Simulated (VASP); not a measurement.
These are LDA (Ceperley-Alder, Perdew-Zunger), VASP's LDA PAW potentials (set 64) (plane waves; VASP) values and carry that method's errors.

A VASP calculation is set up with these files.

File POSCAR:
```
CdS
1.0
  0.0000000000   2.5947454812   2.5947454812
  2.5947454812   0.0000000000   2.5947454812
  2.5947454812   2.5947454812   0.0000000000
Cd S
1 1
Direct
  0.0000000000   0.0000000000   0.0000000000
  0.2500000000   0.2500000000   0.2500000000
```

**INCAR**
```
SYSTEM  =  CdS
PREC  =  Accurate; ENCUT  =  500; LREAL  =  .False.
LASPH  =  .True.
EDIFF  =  1E-6; NELM  =  100; ALGO  =  Normal
LMAXMIX  =  4
ISMEAR  =  0; SIGMA  =  0.05
IBRION  =  2; NSW  =  40; ISIF  =  3
EDIFFG  =  -0.02; PSTRESS  =  450
LWAVE  =  .False.; LCHARG  =  .False.
```

KPOINTS:
```
kpoints
0
gamma
 9 9 9
```

POTCAR, in this order: Cd S (LDA.64 set). Program: vasp_std.

What VASP printed:

**OUTCAR**
```
 ion  position               nearest neighbor table
   1  0.000  0.000  0.000-   2 2.25   2 2.25   2 2.25   2 2.25
   2  0.250  0.250  0.250-   1 2.25   1 2.25   1 2.25   1 2.25
  LATTYP: Found a face centered cubic cell.
 ALAT       =     5.1894909624
 Subroutine PRICEL returns:
 Original cell was already a primitive cell.
 Subroutine GETGRP returns: Found 24 space group operations
The static configuration has the point symmetry T_d .
The dynamic configuration has the point symmetry T_d .
 Subroutine INISYM returns: Found 24 space group operations
 Subroutine IBZKPT returns following result:
 Found     35 irreducible k-points:

 Following reciprocal coordinates:
            Coordinates               Weight
  0.000000  0.000000  0.000000      1.000000
  0.111111  0.000000  0.000000      8.000000
  0.222222  0.000000  0.000000      8.000000
  0.333333  0.000000  0.000000      8.000000
  0.444444  0.000000  0.000000      8.000000
  0.111111  0.111111  0.000000      6.000000
  0.222222  0.111111  0.000000     24.000000
  0.333333  0.111111  0.000000     24.000000
  0.444444  0.111111  0.000000     24.000000
...
```

### OSZICAR
```
       N       E                     dE             d eps       ncg     rms          rms(c)
DAV:   1     0.117736681664E+03    0.11774E+03   -0.97082E+03   934   0.131E+03
DAV:   2    -0.224658344420E+01   -0.11998E+03   -0.11457E+03  1040   0.313E+02
DAV:   3    -0.664486160697E+01   -0.43983E+01   -0.43897E+01  1100   0.636E+01
DAV:   4    -0.667220784044E+01   -0.27346E-01   -0.27342E-01  1040   0.510E+00
DAV:   5    -0.667253441030E+01   -0.32657E-03   -0.32657E-03  1095   0.549E-01    0.190E+01
DAV:   6    -0.608473647958E+01    0.58780E+00   -0.10848E+00  1365   0.194E+01    0.132E+01
DAV:   7    -0.603845209560E+01    0.46284E-01   -0.40919E-01   960   0.571E+00    0.393E+00
DAV:   8    -0.603127099538E+01    0.71811E-02   -0.52525E-02   950   0.381E+00    0.655E-01
DAV:   9    -0.603069700387E+01    0.57399E-03   -0.59590E-03  1060   0.139E+00    0.817E-02
DAV:  10    -0.603067103767E+01    0.25966E-04   -0.28531E-04  1035   0.336E-01    0.460E-02
DAV:  11    -0.603067351077E+01   -0.24731E-05   -0.22440E-05  1055   0.453E-02    0.108E-02
DAV:  12    -0.603067339533E+01    0.11544E-06   -0.27071E-06   855   0.328E-02
   1 F= 0.37826525E+01 E0= 0.37826525E+01  d E =0.378265E+01
```

OUTCAR:
```
------------------------ aborting loop because EDIFF is reached ----------------------------------------
  FORCE on cell =-STRESS in cart. coord.  units (eV):
  Direction    XX          YY          ZZ          XY          YZ          ZX
  --------------------------------------------------------------------------------------
  Total        9.8423476      9.8423476      9.8423476     -0.0000000     -0.0000000      0.0000000
  in kB      451.3308237    451.3308237    451.3308237     -0.0000000     -0.0000000      0.0000000
  external PRESSURE =       1.3308237 kB  Pullay stress =     450.0000000 kB
  volume of cell :       34.94
      direct lattice vectors                 reciprocal lattice vectors
     0.000000000  2.594745481  2.594745481    -0.192697127  0.192697127  0.192697127
     2.594745481  0.000000000  2.594745481     0.192697127 -0.192697127  0.192697127
     2.594745481  2.594745481  0.000000000     0.192697127  0.192697127 -0.192697127
  FREE ENERGIE OF THE ION-ELECTRON SYSTEM (eV)
  ---------------------------------------------------
  free  energy   TOTEN  =        -6.0306733953 eV

  energy  without entropy=       -6.0306733953  energy(sigma->0) =       -6.03067340
  enthalpy is  TOTEN    =         3.7826524581 eV   P V=        9.8133258534

 reached required accuracy - stopping structural energy minimisation
```
(Selected blocks of OUTCAR.)

File OUTCAR:
```
 val. band max:        5.0397383042   @ k =   0.0000   0.0000   0.0000

 cond. band min:       6.5723290162   @ k =   0.0000   0.0000   0.0000


 Fermi energy:         5.2566974196

 k-point     1 :       0.0000    0.0000    0.0000
  band No.  band energies     occupation
      1     -10.2445      2.00000
      2      -4.9479      2.00000
      3      -4.9479      2.00000
      4      -4.9479      2.00000
      5      -3.8315      2.00000
      6      -3.8315      2.00000
      7       5.0397      2.00000
      8       5.0397      2.00000
      9       5.0397      2.00000
     10       6.5723      0.00000
     11      10.9661      0.00000
     12      10.9661      0.00000
     13      10.9661      0.00000

 k-point     2 :       0.1111    0.0000    0.0000
  band No.  band energies     occupation
      1     -10.1447      2.00000
      2      -4.9107      2.00000
      3      -4.9083      2.00000
      4      -4.9083      2.00000
      5      -3.8360      2.00000
      6      -3.8360      2.00000
      7       3.8966      2.00000
      8       4.8448      2.00000
      9       4.8448      2.00000
     10       7.3220      0.00000
     11      10.8767      0.00000
     12      11.2239      0.00000
     13      11.2239      0.00000

 k-point     3 :       0.2222    0.0000    0.0000
  band No.  band energies     occupation
      1      -9.8888      2.00000
      2      -4.8166      2.00000
      3      -4.8166      2.00000
      4      -4.7346      2.00000
      5      -3.8321      2.00000
      6      -3.8321      2.00000
      7       1.9845      2.00000
      8       4.3929      2.00000
      9       4.3929      2.00000
     10       8.0181      0.00000
     11      11.1347      0.00000
     12      11.6618      0.00000
     13      11.6618      0.00000

 k-point     4 :       0.3333    0.0000    0.0000
  band No.  band energies     occupation
      1      -9.5973      2.00000
      2      -4.7338      2.00000
      3      -4.7338      2.00000
...
```

The compound is CdS in the zinc blende structure, a metastable form at ambient pressure, where wurtzite is the usual one. It was relaxed first under an external pressure of 45 GPa. Real CdS turns to a rocksalt-type structure at far lower pressure, so this compressed zinc blende cell is hypothetical, held by its symmetry.
